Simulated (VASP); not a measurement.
Input:

```
CELL_PARAMETERS angstrom
      1.59153    -2.70053     0.00000
      1.59153     2.70053     0.00000
      0.00000     0.00000     5.12082
ATOMIC_POSITIONS crystal
  Mg 0.33333 0.66667 0.25000
  Mg 0.69185 0.35852 0.75000
```

Calculation: PBE GGA, VASP's PBE PAW potentials (set 64) (plane waves; VASP). Numerical set-up: 400 eV cut-off, 12×12×7 Γ-centred mesh, first-order Methfessel-Paxton smearing of 0.10 eV, potentials Mg.

**Question.** Which forces act on the atoms, in eV/Å?

**Answer.** 
| atom | Fx | Fy | Fz |
|---|---|---|---|
| Mg1 | 0.062 | 0.016 | 0.000 |
| Mg2 | -0.062 | -0.016 | 0.000 |

**Question.** Give the stress tensor in GPa (positive for a compressed cell).

**Answer.** 
```
 1.42  -0.27   0.00
-0.27   2.09   0.00
 0.00   0.00   0.93
```
The pressure is its mean diagonal, 1.48 GPa.

The compound is Mg in the hcp structure. The cell was not relaxed at this level, atoms are displaced from their ideal sites.
